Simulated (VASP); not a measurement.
Computed with HSE06 screened hybrid, VASP's PBE PAW potentials (set 64) (plane waves; VASP).

Input for VASP

POSCAR:
```
ZnSnO3
4.7414830
  0.5642633328   0.3257776101   1.0000000000
 -0.5642633328   0.3257776101   1.0000000000
  0.0000000000  -0.6515552202   1.0000000000
Zn Sn O
2 2 6
Cartesian
 -0.0000000000   0.0000000000   0.8522100000
 -0.0000000000   0.0000000000   2.3522100000
  0.0000000000  -0.0000000000   0.0055200000
  0.0000000000   0.0000000000   1.5055200000
  0.3836764958  -0.0353859640   1.7126800000
 -0.1611931063   0.3499665976   1.7126800000
 -0.2224833895  -0.3145806336   1.7126800000
 -0.3417799433   0.0111969765   1.2126800000
  0.1805868370   0.2903916461   1.2126800000
  0.1611931063  -0.3015886225   1.2126800000
```

INCAR:
```
! general
SYSTEM   = ZnSnO3
PREC     = Accurate
ENCUT    = 400
LREAL    = .False.
LASPH    = .True.
ISYM     = 3

! electronic loop
EDIFF    = 1E-6
NELM     = 100
ALGO     = Normal
LMAXMIX  = 4

! smearing
ISMEAR   = -1
SIGMA    = 0.02

! functional
GGA      = PE
LHFCALC  = .True.
AEXX     = 0.25
HFSCREEN = 0.2
PRECFOCK = Fast

! ions
ISIF     = 2

! output
LWAVE    = .False.
LCHARG   = .False.
```

KPOINTS:
```
Automatic mesh
0
Gamma
2 2 2
0 0 0
```

POTCAR, in this order: Zn Sn_d O (PBE.64 set). Program: vasp_std.

**Question.** What will the output report for the number of irreducible k-points (NKPTS), largest plane-wave count, number of space-group operations, FFT grid (NGX, NGY, NGZ)?

**Answer.** 
```yaml
number of irreducible k-points (NKPTS): 4
largest_plane_wave_count: 2146
number_of_space_group_operations: 6
FFT grid (NGX, NGY, NGZ): 40 × 40 × 40
```

The structure comes from a computed database's ZnSnO3 entry; how it stands against other phases isn't given here. The cell was not relaxed at this level. The k-mesh is coarse (spacing up to 0.71 per Å, 2π included), so the numbers may not be converged in it. The run is one of a series of settings (AEXX = 0.25, HFSCREEN = 0.2, ISYM = 3, LHFCALC = .TRUE., PRECFOCK = Fast, KPOINTS 2×2×2 Γ-centred mesh against the base run), some of them coarse on purpose.
